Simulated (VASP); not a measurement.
A run of VASP 6.6.1 is set up as follows.

The input INCAR:

```
SYSTEM = RuRh
PREC     = Accurate       ! precision mode
ENCUT    = 520            ! plane-wave cutoff, eV
EDIFF    = 1E-6           ! SCF threshold, eV
ISMEAR   = 1              ! smearing method
SIGMA    = 0.1            ! smearing width, eV
LREAL    = .FALSE.        ! projectors in reciprocal space
LASPH    = .TRUE.         ! aspherical terms in the spheres
NELM     = 80             ! most SCF steps
ALGO     = Normal         ! electronic algorithm
ISIF     = 2              ! what is computed and relaxed
LWAVE    = .FALSE.        ! write WAVECAR
LCHARG   = .TRUE.         ! write CHGCAR
LDIPOL   = .TRUE.       
IDIPOL   = 3            
DIPOL    = 0.5 0.5 0.499
GGA      = PE             ! functional
LELF     = .TRUE.         ! ELF
LVHAR    = .TRUE.       
LVACPOTAV= .TRUE.
```

KPOINTS

```
Automatic mesh
0
G
  4 4 1
  0 0 0
```

POSCAR

```
RuRh                                    
1.0
    2.7193470000      0.0000000000      0.0000000000
   -1.3596735000      2.3550235400      0.0000000000
    0.0000000000      0.0000000000     27.8262814600
  Ru              Rh            
     4     4
Selective dynamics
Direct
     0.3333330000000032    0.6666669999999968    0.2156234899999987   F   F   F
     0.6666669999999968    0.3333330000000032    0.2906797906897805   T   T   T
     0.3333330000000032    0.6666669999999968    0.3675717427555910   T   T   T
     0.6666669999999968    0.3333330000000032    0.4436979981466562   T   T   T
     0.6666669999999968    0.3333330000000032    0.5327241218431401   T   T   T
     0.3333340000000007    0.6666659999999993    0.6122663947275030   T   T   T
     0.0000000000000000    0.0000000000000000    0.6914291880636887   T   T   T
     0.6666669999999968    0.3333330000000032    0.7688660708268300   T   T   T
```

Potentials or basis: VASP PAW PBE potentials, release 64 (Ru_pv, Rh_pv).

Run with:

```console
$ cat potpaw_PBE.64/Ru_pv/POTCAR potpaw_PBE.64/Rh_pv/POTCAR > POTCAR
$ mpirun -np 1 vasp_std > vasp.out
```

Problem. What does it give for the work function of the upper face?

Solution. 5.01 eV.

Problem. What does it give for the work function of the lower face?

Solution. 5.08 eV.

Problem. Estimate the band gap on the k mesh.

Solution. None (metal or under the smearing width).

Forces in eV/Å, atoms in the order of the input:
```
Ru   0.000  0.000  0.271
Ru   0.000  0.000 -0.239
Ru   0.000  0.000  0.294
Ru   0.000  0.000 -0.365
Rh   0.000  0.000 -0.154
Rh   0.000  0.000  0.187
Rh   0.000  0.000 -0.126
Rh   0.000  0.000  0.133
```

Caveat: the k mesh is coarse (spacing up to 0.67 Å⁻¹), so the values aren't converged.

Time and hardware: the VASP run behind this took 86 s of wall time on one MPI rank of Intel Xeon 6975P-C (Granite Rapids). The host was shared with other jobs.
